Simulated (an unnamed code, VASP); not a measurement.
## C in two plane-wave programs

One calculation is typed for both programs; each brings its own data sets. How far apart do they land? The cell is taken from a series of runs on this material, whose earlier steps may have relaxed, scaled, displaced or heated it; both programs get it as it stands.

Program: the unnamed code. Level of theory: plane waves, with VASP 6.6.1 beside it; PBEsol. Results are calculated unless marked as measured.

## Step 1: Set-up

The cell holds 2 atoms: 2 C. Its edges and angles: a = 2.508 Å, b = 2.471 Å, c = 23.800 Å, α = 90.0°, β = 90.0°, γ = 120.5°. Vacuum lies along c.

Structure file:

```cif
data_structure
_symmetry_space_group_name_H-M 'P 1'
_symmetry_Int_Tables_number 1
_cell_length_a 2.5078
_cell_length_b 2.4710
_cell_length_c 23.8000
_cell_angle_alpha 90.000
_cell_angle_beta 90.000
_cell_angle_gamma 120.494
_cell_volume 127.09
loop_
_atom_site_label
_atom_site_type_symbol
_atom_site_fract_x
_atom_site_fract_y
_atom_site_fract_z
_atom_site_occupancy
C1 C 0.33291 0.66582 0.42017 1
C2 C 0.66709 0.33418 0.42017 1
```

## Step 2: unnamed code: zone-centre phonons, PBEsol, pair 1

The unnamed code runs on its PAW soft_1 files.

Second derivatives magnify differences that forces hide, and they need a tight electronic threshold.

input.yaml

```yaml
crystal:
  lattice:
    - [2.5078219422, 0.0, 0.0]
    - [-1.2539109711, 2.1292524609, 0.0]
    - [0.0, 0.0, 23.8]
  atoms:
    - { symbol: C, position: [0.3329101504, 0.6658203008, 0.4201680672] }
    - { symbol: C, position: [0.6670898496, 0.3341796992, 0.4201680672] }
  periodic: [true, true, false]
kpoints:
  mp_grid: { grid: [24, 24, 1] }
hamiltonian:
  xc: pbesol
  pseudopotentials: { kind: paw, paw: { folder: soft_1 }, xc_functional: pbe }
scf:
  occupations: { method: methfessel_paxton, width: 0.2 }
output:
  eigenvalues: true
phonons:
  method: dfpt
```

Run with:

```sh
> dft run input.yaml --threads 4 --pin off --max-ram 16384MiB --backend cpu --events-out ev --progress --plain --runs-dir out
```

Numbers of over 12 decimals in the logs are rounded to 6 here.

What it wrote:

```text
Warning: crystal.symmetry: narrowed to the stabiliser of the run's FFT grids — unitary ops 8 → 4. A phonons.method: dfpt run fills in the rows of the dynamical matrix that it does not solve by its symmetry operations, which is exact only for operations that map its FFT grids onto themselves: filled in by any other, the frequencies could depend on the order in which like atoms are typed, or, by more than the grids' own error, on where the crystal sits among the grids' points. Excluded: 4 operations. The run can therefore solve more perturbations, solve them on more k-points, or both, and cost more. [rest of the remark cut]
Engine: dft, aarch64-unknown-linux-gnu
Pseudopotentials: kind: paw
Pseudopotential: C, paw, valence charge 4, recommended cutoff 420 eV (normal), soft_1/C.paw
Functional definition: PBEsol
  exchange = pbesol_x
  correlation = pbesol_c
Crystal: 2 atoms, lattice volume = 127.087 Å³
Basis set: ecut = 420 eV, 2413 PW (Γ), exchange–correlation on 36×36×320 points (8 copies of the dense FFT grid, shifted against one another)
Bands: 8, of which v1, the nominal top of the filled ones, is band 4 counted from 1 (3 counted from 0)
Symmetry: 8 space group operations
k-points: 157 of 576 (irreducible under 2 space group operations, time reversal used)
Non-local potential: C, projectors of the file, l = 0: 2, l = 1: 2, l = 2: 1
PAW form: soft (Blöchl's): semilocal exchange-correlation on the pseudo side does not see the compensation charge
PAW frozen core: C, regenerated for the run's functional, and the local potential with it (the file was generated under x = pbe(κ = 0.804, μ = 0.219515), c = pbe(β = 0.066725))
PAW one-centre angular grid: C, 110 points (default); XC on 64 Gauss nodes
Initial density: superposition of atomic densities (neutral atoms: chi_scale 0, normalization atom)
Initial wavefunctions: pseudopotential atomic-orbital guess
Functional: x = pbesol(κ = 0.804, μ = 0.123457), c = pbesol(β = 0.046)
SCF iter   1: F=—  HF=-494.413183 eV  |F-HF|=—  |Δ(HF+E_count)|=         —  Δρ=4.58e-2  dr2=2.39e0  ethr=3.10e-3  ⟨swp⟩=8.2  Hψ=13119  notcnv=0
preconditioner: auto → none  [insulator: Δε(μ)=0.233 eV  Ē_g=18.329 eV  σ=0.200 eV  W_gap=0.82  n_scr=12 (ndim 8)  ℏωp=9.3 eV  f_vac=0.800  D(μ)=0.03/eV (n_scr^D=0)  ε∞_Penn≈1.3]
SCF iter   2: F=—  HF=-493.419016 eV  |F-HF|=—  |Δ(HF+E_count)|=   9.94e-1  S|Δr|=    0.00e0  Δρ=1.65e-2  dr2=1.97e-1  ethr=3.10e-3  ⟨swp⟩=3.8  Hψ=4472  notcnv=0
SCF iter   3: F=—  HF=-493.355669 eV  |F-HF|=—  |Δ(HF+E_count)|=   6.33e-2  S|Δr|=    0.00e0  Δρ=3.15e-3  dr2=4.01e-3  ethr=2.47e-3  ⟨swp⟩=3.4  Hψ=3393  notcnv=0
SCF iter   4: F=—  HF=-493.355643 eV  |F-HF|=—  |Δ(HF+E_count)|=   2.56e-5  S|Δr|=    0.00e0  Δρ=1.89e-4  dr2=6.87e-5  ethr=5.02e-5  ⟨swp⟩=2.7  Hψ=2707  notcnv=0
SCF iter   5: F=—  HF=-493.355624 eV  |F-HF|=—  |Δ(HF+E_count)|=   1.91e-5  S|Δr|=    0.00e0  Δρ=3.80e-5  dr2=7.97e-7  ethr=8.59e-7  ⟨swp⟩=3.1  Hψ=2290  notcnv=0
SCF iter   6: F=—  HF=-493.355625 eV  |F-HF|=—  |Δ(HF+E_count)|=   8.59e-7  S|Δr|=    0.00e0  Δρ=6.45e-6  dr2=3.99e-8  ethr=9.96e-9  ⟨swp⟩=3.0  Hψ=2229  notcnv=0
SCF iter   7: F=—  HF=-493.355625 eV  |F-HF|=—  |Δ(HF+E_count)|=   4.03e-9  S|Δr|=    0.00e0  Δρ=9.08e-7  dr2=8.16e-10  ethr=4.99e-10  ⟨swp⟩=3.1  Hψ=2209  notcnv=0
SCF iter   8: F=—  HF=-493.355625 eV  |F-HF|=—  |Δ(HF+E_count)|=  2.70e-10  S|Δr|=    0.00e0  Δρ=1.97e-7  dr2=3.44e-11  ethr=1.02e-11  ⟨swp⟩=2.9  Hψ=2190  notcnv=0
SCF iter   9: F=-493.355625 eV  HF=-493.355625 eV  |F-HF|=6.82e-13  |Δ(HF+E_count)|=  1.22e-11  S|Δr|=    0.00e0  Δρ=3.93e-8  dr2=9.82e-13  ethr=1.00e-12  ⟨swp⟩=12.3  Hψ=12206  notcnv=0
SCF 1 converged in 9 iterations: F = -493.355625 eV  dr2 = 9.82e-13
  greatest PAW one-centre occupation: 0.667 electrons in one spin orbital (limit 2), on the C atom at site 1 (counted from 0), in its partial waves of l = 0
DFPT response loops at Γ: preconditioner auto → none (partly filled bands, converged f_vac=0.822); β = 0.50; Broyden in place of MSR1
SCF converged after 9 iterations
Stability not checked: this state was not tested for a lower state beside it, because cold or Methfessel-Paxton smearing, or corrected tetrahedra, fill the levels in a way that the test cannot read (fill_not_monotonic; see scf.lower_state_search)
Free energy (F): -493.355625 eV
Harris-Foulkes:  -493.355625 eV  (|F-HF|=6.82e-13)
Internal energy: -493.355491 eV  (E = F + TS)
E sigma→0 (E₀):  -493.355592 eV
Entropy (-TS):   -0.000134 eV (-0.067 meV/atom)
Fermi energy:    -4.388779 eV
Step filling:    the computed levels leave a gap of 0.2080 eV = 1.0 smearing widths at the electron count; against every level under it full and every level over it empty, smearing changes F+E_penalty+E_count by +0.035 meV and its σ→0 estimate by +0.068 meV
--- Per-component energies (eV) ---
  E_band       = -107.515913
  E_kinetic    = 175.196714
  E_local      = -6045.749579  (includes V_loc(G=0)·N_el)
  E_nonlocal   = 46.788676
  E_hartree    = 2923.231554
  E_xc         = -92.643728
  E_vxc        = -114.483171  (∫ρ·V_xc dr)
  E_paw        = -192.263341  (= ΣΔE_a)
  E_vpaw       = -15.731711  (= ΣTr[D̂ρ^β])
  E_aug_tail   = 0.000031  (compensation charges beyond the density's cutoff)
  E_ewald      = 2692.041980
  E_core_change = 0.042201  (= ΣΔE_core)
  E_smearing   = -0.000134  (= −TS)
  E_closure    = -0.000000  (closes the sum)
  Σ components = -493.355625   (vs F -493.355625, Δ=0.00e0)
--- Band table (eV; the first three rows and the last of 157) ---
  k-point 0: bands = ["-23.7125", "-11.9025", "-7.4899", "-7.3125", "-0.9219 (-0.9222°)", "-0.1532 (-0.1727°)", "0.4953", "0.7705"]
  k-point 1: bands = ["-23.6712", "-11.8531", "-7.5833", "-7.4751", "-0.8659 (-0.8662°)", "-0.0963 (-0.1157°)", "0.5525", "0.8276"]
  k-point 2: bands = ["-23.5472", "-11.7050", "-7.9395", "-7.8431", "-0.6980 (-0.6983°)", "0.0742 (0.0551°)", "0.7243", "0.9987"]
  k-point 156: bands = ["-19.5738", "-14.7185", "-13.2751", "-7.1771", "-1.5687", "4.8172 (4.8171°)", "5.4945", "6.4282"]
  ° read free of the cell's end (the report's vacuum.weakly_bound_levels)
--- Phonons (Γ-DFPT): 3 representative perturbations + reference, on 157 of 576 k-points (Σ response iterations 13) ---
  ASR residual: 6.710e-5 → 0.000e0 eV/Å²; symmetrization residual: 1.832e-7 eV/Å²
  The last average, over the group as it would stand without the narrowing to the FFT grids, took up to 7.105e-15 eV/Å² of the zone centre's force constants
  ASR residual per site (eV/Å²): 6.71e-5 6.71e-5
  Γ frequencies (cm⁻¹): 0.00 0.00 0.00 878.66 1484.50 1525.10
  non-analytic LO–TO correction: not included (Born effective charges unavailable; polar crystals: no LO–TO splitting at Γ)
```

Run time: 16 s. Hardware: 4 threads of Arm Neoverse V1, shared host; peak memory 0.71 GiB.

(Part 1 of 3 ends here.)

[Lines on the potential files, build, host, timing and source positions are cut from VASP's logs without a mark.]

[Logs are printed without paths, hosts, clocks, repeated set-up lines and the standing remarks that a program may print on its own settings, such as how far it seeks lower states.]

[Hosts, paths, dates, database ids (printed as entryN), source tags and the programs' standing remarks are cut or masked in the printed files.]

[VASP runs that did not converge can be left out without a line of their own.]
